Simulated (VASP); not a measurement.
# SmSb with r2SCAN + rVV10 + U: from relaxation to properties, part 9 of 11

Wanted: the relaxed cell of SmSb and its properties. The start is a cell from a database of measured crystal structures.

VASP 6.6.1, plane waves and PAW; the level of theory is named at each step.

Still holding for the runs below: The magnetic order is the lowest of the few collinear ones that converged above; longer or canted patterns were not tried. The cell is doubled for it, so bands and modes from the zone boundary of the chemical cell fold onto Γ and the labels are those of the larger cell. The k-mesh is coarse for a metal. DFT+U on an f shell has many metastable occupations, and no search among them was made.

So far. Step 5 (The orders side by side): The session goes on in the lowest magnetic state found: antiferromagnetic, q = (1/2, 1/2, 0). The next one lies 319.4 meV an atom higher. Step 6 (Full relaxation (r2SCAN + rVV10 + U)): It ends with forces that vanish by symmetry and a pressure of 0.03 GPa. The relaxed cell has a = 4.468, c = 6.278 Å (conventional setting).

### Step 7. Second relaxation

Level of this step: r2SCAN with rVV10, DFT+U (Sm f 7 eV), spin-polarised from an antiferromagnetic start; plane waves and PAW (Sm, Sb) (VASP).

A relaxation keeps the plane waves of the cell it began with, so it is repeated from the new cell, on a basis made for it.

File INCAR:

```
SYSTEM = SmSb
PREC = Accurate
ENCUT = 450
EDIFF = 1E-06
NELM = 150
ISMEAR = 0
SIGMA = 0.05
LREAL = .FALSE.
ALGO = Normal
METAGGA = R2SCAN
LUSE_VDW = .TRUE.
IVDW_NL = 2
BPARAM = 11.95
CPARAM = 0.0093
LASPH = .TRUE.
NBANDS = 29
ISPIN = 2
MAGMOM = 4.89 -4.89 0.03 -0.03
LDAU = .TRUE.
LDAUTYPE = 2
LDAUL = 3 -1
LDAUU = 7 0
LDAUJ = 0 0
LDAUPRINT = 1
LMAXMIX = 6
AMIX = 0.2
BMIX = 1E-04
AMIX_MAG = 0.8
BMIX_MAG = 1E-04
LORBIT = 11
LWAVE = .FALSE.
LCHARG = .FALSE.
KPAR = 4
IBRION = 2
NSW = 60
ISIF = 3
EDIFFG = -0.01
```

File POSCAR:

```
SmSb
1.0
    3.1593063899      3.1593063899      0.0000000000
   -3.1593063899      3.1593063899      0.0000000000
    0.0000000000      0.0000000000      6.2780620085
Sm Sb
2 2
Direct
    0.0000000000      0.0000000000      0.5000000000
    0.5000000000      0.5000000000      0.0000000000
    0.0000000000      0.0000000000      0.0000000000
    0.5000000000      0.5000000000      0.5000000000
```

File KPOINTS:

```
Automatic mesh
0
Gamma
5 5 4
0 0 0
```

The projector-augmented-wave data sets are Sm and Sb (PBE family, release 64).

Started as:

```
$ mpirun -np 4 vasp_std
```

Log:

```text
[... set-up lines as in an earlier step ...]
 entering main loop
       N       E                     dE             d eps       ncg     rms          rms(c)
Total rVV10 correction in eV:      1.1480380    52.6643118
Total rVV10 correction in eV:      1.1480380    52.6643118
Total rVV10 correction in eV:      1.1480380    52.6643118
Total rVV10 correction in eV:      1.1480380    52.6643118
DAV:   1     0.317044951071E+03    0.31704E+03   -0.13342E+04  2470   0.443E+03
DAV:   2    -0.228872074884E+02   -0.33993E+03   -0.31986E+03  3368   0.468E+02
DAV:   3    -0.104798784095E+03   -0.81912E+02   -0.80502E+02  3720   0.350E+02
DAV:   4    -0.115297824627E+03   -0.10499E+02   -0.10375E+02  4158   0.911E+01
DAV:   5    -0.117311850092E+03   -0.20140E+01   -0.19905E+01  4163   0.344E+01    0.625E+01
Total rVV10 correction in eV:      1.1288386    52.6643113
Total rVV10 correction in eV:      1.1288386    52.6643113
Total rVV10 correction in eV:      1.1288386    52.6643113
Total rVV10 correction in eV:      1.1288386    52.6643113
DAV:   6    -0.127249461992E+03   -0.99376E+01   -0.85564E+01  3285   0.195E+02    0.724E+01
Total rVV10 correction in eV:      1.1418668    52.6643097
Total rVV10 correction in eV:      1.1418668    52.6643097
Total rVV10 correction in eV:      1.1418668    52.6643097
Total rVV10 correction in eV:      1.1418668    52.6643097
DAV:   7    -0.124052714457E+03    0.31967E+01   -0.82672E+00  3731   0.586E+01    0.490E+01
Total rVV10 correction in eV:      1.1635355    52.6643098
Total rVV10 correction in eV:      1.1635355    52.6643098
Total rVV10 correction in eV:      1.1635355    52.6643098
Total rVV10 correction in eV:      1.1635355    52.6643098
DAV:   8    -0.118639466468E+03    0.54132E+01   -0.17019E+01  3209   0.883E+01    0.275E+01
Total rVV10 correction in eV:      1.1762216    52.6643106
Total rVV10 correction in eV:      1.1762216    52.6643106
Total rVV10 correction in eV:      1.1762216    52.6643106
Total rVV10 correction in eV:      1.1762216    52.6643106
DAV:   9    -0.123767606664E+03   -0.51281E+01   -0.20230E+01  4176   0.575E+01    0.246E+01
Total rVV10 correction in eV:      1.1828686    52.6643112
Total rVV10 correction in eV:      1.1828686    52.6643112
Total rVV10 correction in eV:      1.1828686    52.6643112
Total rVV10 correction in eV:      1.1828686    52.6643112
DAV:  10    -0.125544959341E+03   -0.17774E+01   -0.30794E+00  3207   0.137E+02    0.167E+01
Total rVV10 correction in eV:      1.1817991    52.6643112
Total rVV10 correction in eV:      1.1817991    52.6643112
Total rVV10 correction in eV:      1.1817991    52.6643112
Total rVV10 correction in eV:      1.1817991    52.6643112
DAV:  11    -0.125567806672E+03   -0.22847E-01   -0.49621E+00  4064   0.461E+01    0.149E+01
Total rVV10 correction in eV:      1.1823359    52.6643112
Total rVV10 correction in eV:      1.1823359    52.6643112
Total rVV10 correction in eV:      1.1823359    52.6643112
Total rVV10 correction in eV:      1.1823359    52.6643112
DAV:  12    -0.125736904340E+03   -0.16910E+00   -0.84981E-01  3414   0.682E+00    0.168E+01
Total rVV10 correction in eV:      1.1848616    52.6643112
Total rVV10 correction in eV:      1.1848616    52.6643112
Total rVV10 correction in eV:      1.1848616    52.6643112
Total rVV10 correction in eV:      1.1848616    52.6643112
DAV:  13    -0.125523583936E+03    0.21332E+00   -0.72722E-01  3499   0.198E+01    0.207E+01
Total rVV10 correction in eV:      1.1806907    52.6643111
Total rVV10 correction in eV:      1.1806907    52.6643111
Total rVV10 correction in eV:      1.1806907    52.6643111
Total rVV10 correction in eV:      1.1806907    52.6643111
DAV:  14    -0.126045913709E+03   -0.52233E+00   -0.37450E-01  3434   0.168E+01    0.121E+01
Total rVV10 correction in eV:      1.1718864    52.6643112
Total rVV10 correction in eV:      1.1718864    52.6643112
Total rVV10 correction in eV:      1.1718864    52.6643112
Total rVV10 correction in eV:      1.1718864    52.6643112
DAV:  15    -0.126468903054E+03   -0.42299E+00   -0.83032E-01  3290   0.183E+01    0.110E+01
Total rVV10 correction in eV:      1.1669938    52.6643112
Total rVV10 correction in eV:      1.1669938    52.6643112
Total rVV10 correction in eV:      1.1669938    52.6643112
Total rVV10 correction in eV:      1.1669938    52.6643112
DAV:  16    -0.126555022172E+03   -0.86119E-01   -0.38014E-01  4134   0.898E+00    0.177E+01
Total rVV10 correction in eV:      1.1673587    52.6643112
Total rVV10 correction in eV:      1.1673587    52.6643112
Total rVV10 correction in eV:      1.1673587    52.6643112
Total rVV10 correction in eV:      1.1673587    52.6643112
DAV:  17    -0.126550083645E+03    0.49385E-02   -0.98665E-02  3632   0.236E+00    0.215E+01
Total rVV10 correction in eV:      1.1671341    52.6643112
Total rVV10 correction in eV:      1.1671341    52.6643112
Total rVV10 correction in eV:      1.1671341    52.6643112
Total rVV10 correction in eV:      1.1671341    52.6643112
DAV:  18    -0.126554068180E+03   -0.39845E-02   -0.24713E-02  4110   0.164E+00    0.222E+01
Total rVV10 correction in eV:      1.1669534    52.6643112
Total rVV10 correction in eV:      1.1669534    52.6643112
Total rVV10 correction in eV:      1.1669534    52.6643112
Total rVV10 correction in eV:      1.1669534    52.6643112
DAV:  19    -0.126554037966E+03    0.30215E-04   -0.63606E-03  3955   0.114E+00    0.217E+01
Total rVV10 correction in eV:      1.1672255    52.6643112
Total rVV10 correction in eV:      1.1672255    52.6643112
Total rVV10 correction in eV:      1.1672255    52.6643112
Total rVV10 correction in eV:      1.1672255    52.6643112
DAV:  20    -0.126556753182E+03   -0.27152E-02   -0.28069E-03  3651   0.137E+00    0.212E+01
Total rVV10 correction in eV:      1.1697298    52.6643112
Total rVV10 correction in eV:      1.1697298    52.6643112
Total rVV10 correction in eV:      1.1697298    52.6643112
Total rVV10 correction in eV:      1.1697298    52.6643112
DAV:  21    -0.126544564916E+03    0.12188E-01   -0.20332E-02  3067   0.318E+00    0.186E+01
Total rVV10 correction in eV:      1.1699496    52.6643112
Total rVV10 correction in eV:      1.1699496    52.6643112
Total rVV10 correction in eV:      1.1699496    52.6643112
Total rVV10 correction in eV:      1.1699496    52.6643112
DAV:  22    -0.126554636174E+03   -0.10071E-01   -0.33018E-02  3515   0.448E+00    0.141E+01
Total rVV10 correction in eV:      1.1659808    52.6643112
Total rVV10 correction in eV:      1.1659808    52.6643112
Total rVV10 correction in eV:      1.1659808    52.6643112
Total rVV10 correction in eV:      1.1659808    52.6643112
DAV:  23    -0.126587308920E+03   -0.32673E-01   -0.72789E-02  3167   0.661E+00    0.159E+01
[...]
Total rVV10 correction in eV:      1.1599489    52.6643109
Total rVV10 correction in eV:      1.1599489    52.6643109
Total rVV10 correction in eV:      1.1599489    52.6643109
Total rVV10 correction in eV:      1.1599489    52.6643109
DAV:   4    -0.126545070790E+03    0.17339E-03   -0.13364E-03  4059   0.753E-01    0.861E-01
Total rVV10 correction in eV:      1.1599086    52.6643109
Total rVV10 correction in eV:      1.1599086    52.6643109
Total rVV10 correction in eV:      1.1599086    52.6643109
Total rVV10 correction in eV:      1.1599086    52.6643109
DAV:   5    -0.126545135095E+03   -0.64305E-04   -0.22863E-04  3576   0.282E-01    0.390E-01
Total rVV10 correction in eV:      1.1599697    52.6643109
Total rVV10 correction in eV:      1.1599697    52.6643109
Total rVV10 correction in eV:      1.1599697    52.6643109
Total rVV10 correction in eV:      1.1599697    52.6643109
DAV:   6    -0.126545096499E+03    0.38596E-04   -0.49285E-05  4096   0.129E-01    0.440E-01
Total rVV10 correction in eV:      1.1600310    52.6643109
Total rVV10 correction in eV:      1.1600310    52.6643109
Total rVV10 correction in eV:      1.1600310    52.6643109
Total rVV10 correction in eV:      1.1600310    52.6643109
DAV:   7    -0.126545068653E+03    0.27846E-04   -0.34597E-05  3825   0.736E-02    0.341E-01
Total rVV10 correction in eV:      1.1601469    52.6643109
Total rVV10 correction in eV:      1.1601469    52.6643109
Total rVV10 correction in eV:      1.1601469    52.6643109
Total rVV10 correction in eV:      1.1601469    52.6643109
DAV:   8    -0.126545032864E+03    0.35789E-04   -0.96125E-05  3808   0.181E-01    0.245E-01
Total rVV10 correction in eV:      1.1602277    52.6643109
Total rVV10 correction in eV:      1.1602277    52.6643109
Total rVV10 correction in eV:      1.1602277    52.6643109
Total rVV10 correction in eV:      1.1602277    52.6643109
DAV:   9    -0.126545027626E+03    0.52375E-05   -0.12018E-04  4070   0.154E-01    0.822E-02
Total rVV10 correction in eV:      1.1602377    52.6643109
Total rVV10 correction in eV:      1.1602377    52.6643109
Total rVV10 correction in eV:      1.1602377    52.6643109
Total rVV10 correction in eV:      1.1602377    52.6643109
DAV:  10    -0.126545029275E+03   -0.16488E-05   -0.20479E-05  3168   0.407E-02    0.400E-02
Total rVV10 correction in eV:      1.1602536    52.6643109
Total rVV10 correction in eV:      1.1602536    52.6643109
Total rVV10 correction in eV:      1.1602536    52.6643109
Total rVV10 correction in eV:      1.1602536    52.6643109
DAV:  11    -0.126545028935E+03    0.34077E-06   -0.92189E-06  2947   0.585E-02
Total rVV10 correction in eV:      1.1602796    52.6643109
Total rVV10 correction in eV:      1.1602796    52.6643109
Total rVV10 correction in eV:      1.1602796    52.6643109
Total rVV10 correction in eV:      1.1602796    52.6643109
Total rVV10 correction in eV:      1.1602611    52.6643109
Total rVV10 correction in eV:      1.1602611    52.6643109
Total rVV10 correction in eV:      1.1602611    52.6643109
Total rVV10 correction in eV:      1.1602611    52.6643109
   2 F= -.12654503E+03 E0= -.12654439E+03  d E =0.121645E-03  mag=     0.0000
 trial-energy change:    0.000122  1 .order    0.000020   -0.000233    0.000273
 step:   0.2405(harm=  0.4610)  dis= 0.00000  next Energy=  -126.545177 (dE=-0.267E-04)
 bond charge predicted
       N       E                     dE             d eps       ncg     rms          rms(c)
Total rVV10 correction in eV:      1.1603028    52.6643109
Total rVV10 correction in eV:      1.1603028    52.6643109
Total rVV10 correction in eV:      1.1603028    52.6643109
Total rVV10 correction in eV:      1.1603028    52.6643109
DAV:   1    -0.126546987328E+03   -0.19581E-02   -0.29350E-02  3471   0.461E+00    0.271E+00
Total rVV10 correction in eV:      1.1598483    52.6643111
Total rVV10 correction in eV:      1.1598483    52.6643111
Total rVV10 correction in eV:      1.1598483    52.6643111
Total rVV10 correction in eV:      1.1598483    52.6643111
DAV:   2    -0.126545905898E+03    0.10814E-02   -0.48451E-03  3912   0.166E+00    0.119E+00
Total rVV10 correction in eV:      1.1595044    52.6643111
Total rVV10 correction in eV:      1.1595044    52.6643111
Total rVV10 correction in eV:      1.1595044    52.6643111
Total rVV10 correction in eV:      1.1595044    52.6643111
DAV:   3    -0.126545279231E+03    0.62667E-03   -0.12523E-03  3381   0.115E+00    0.663E-01
Total rVV10 correction in eV:      1.1592765    52.6643111
Total rVV10 correction in eV:      1.1592765    52.6643111
Total rVV10 correction in eV:      1.1592765    52.6643111
Total rVV10 correction in eV:      1.1592765    52.6643111
DAV:   4    -0.126545157637E+03    0.12159E-03   -0.77730E-04  4096   0.639E-01    0.589E-01
Total rVV10 correction in eV:      1.1593063    52.6643111
Total rVV10 correction in eV:      1.1593063    52.6643111
Total rVV10 correction in eV:      1.1593063    52.6643111
Total rVV10 correction in eV:      1.1593063    52.6643111
DAV:   5    -0.126545202854E+03   -0.45218E-04   -0.15440E-04  3594   0.242E-01    0.172E-01
Total rVV10 correction in eV:      1.1592266    52.6643111
Total rVV10 correction in eV:      1.1592266    52.6643111
Total rVV10 correction in eV:      1.1592266    52.6643111
Total rVV10 correction in eV:      1.1592266    52.6643111
DAV:   6    -0.126545164800E+03    0.38054E-04   -0.55006E-05  3876   0.172E-01    0.283E-01
Total rVV10 correction in eV:      1.1591800    52.6643111
Total rVV10 correction in eV:      1.1591800    52.6643111
Total rVV10 correction in eV:      1.1591800    52.6643111
Total rVV10 correction in eV:      1.1591800    52.6643111
DAV:   7    -0.126545156621E+03    0.81792E-05   -0.29447E-05  3958   0.472E-02    0.190E-01
Total rVV10 correction in eV:      1.1591046    52.6643111
Total rVV10 correction in eV:      1.1591046    52.6643111
Total rVV10 correction in eV:      1.1591046    52.6643111
Total rVV10 correction in eV:      1.1591046    52.6643111
DAV:   8    -0.126545147966E+03    0.86557E-05   -0.42474E-05  3824   0.116E-01    0.115E-01
Total rVV10 correction in eV:      1.1590670    52.6643111
Total rVV10 correction in eV:      1.1590670    52.6643111
Total rVV10 correction in eV:      1.1590670    52.6643111
Total rVV10 correction in eV:      1.1590670    52.6643111
DAV:   9    -0.126545150577E+03   -0.26113E-05   -0.41182E-05  3886   0.105E-01    0.762E-02
Total rVV10 correction in eV:      1.1590545    52.6643111
Total rVV10 correction in eV:      1.1590545    52.6643111
Total rVV10 correction in eV:      1.1590545    52.6643111
Total rVV10 correction in eV:      1.1590545    52.6643111
DAV:  10    -0.126545153944E+03   -0.33673E-05   -0.11239E-05  3270   0.292E-02    0.214E-02
Total rVV10 correction in eV:      1.1590414    52.6643111
Total rVV10 correction in eV:      1.1590414    52.6643111
Total rVV10 correction in eV:      1.1590414    52.6643111
Total rVV10 correction in eV:      1.1590414    52.6643111
DAV:  11    -0.126545155416E+03   -0.14719E-05   -0.44841E-06  2333   0.513E-02    0.182E-02
Total rVV10 correction in eV:      1.1590391    52.6643111
Total rVV10 correction in eV:      1.1590391    52.6643111
Total rVV10 correction in eV:      1.1590391    52.6643111
Total rVV10 correction in eV:      1.1590391    52.6643111
DAV:  12    -0.126545155987E+03   -0.57083E-06   -0.11347E-06  1770   0.215E-02
Total rVV10 correction in eV:      1.1590315    52.6643111
Total rVV10 correction in eV:      1.1590315    52.6643111
Total rVV10 correction in eV:      1.1590315    52.6643111
Total rVV10 correction in eV:      1.1590315    52.6643111
Total rVV10 correction in eV:      1.1590361    52.6643111
Total rVV10 correction in eV:      1.1590361    52.6643111
Total rVV10 correction in eV:      1.1590361    52.6643111
Total rVV10 correction in eV:      1.1590361    52.6643111
   3 F= -.12654516E+03 E0= -.12654457E+03  d E =-.540733E-05  mag=    -0.0000
 curvature:  -0.19 expect dE=-0.248E-05 dE for cont linesearch -0.109E-05
 trial: gam= 0.00000 g(F)=  0.111E-58 g(S)=  0.129E-04 ort =-0.364E-04 (trialstep = 0.848E+00)
 search vector abs. value=  0.129E-04
 reached required accuracy - stopping structural energy minimisation
```

Elapsed: 12 min, on 4 MPI ranks of Intel Xeon Platinum 8488C (Sapphire Rapids), shared host; peak memory 2 GiB; 47 min of CPU time.

(Continued in part 10 of 11.)

[Lines on the potential files, build, host, timing and source positions are cut from VASP's logs without a mark.]

[Logs are printed without paths, hosts, clocks, repeated set-up lines and the standing remarks that a program may print on its own settings, such as how far it seeks lower states.]

[Hosts, paths, dates, database ids (printed as entryN), source tags and the programs' standing remarks are cut or masked in the printed files.]

[A measured line is paired with the nearest computed mode of its activity, which favours agreement.]

[In band tables of VASP the shares of atoms and orbitals are scaled to a sum of 1 inside the atoms' spheres.]
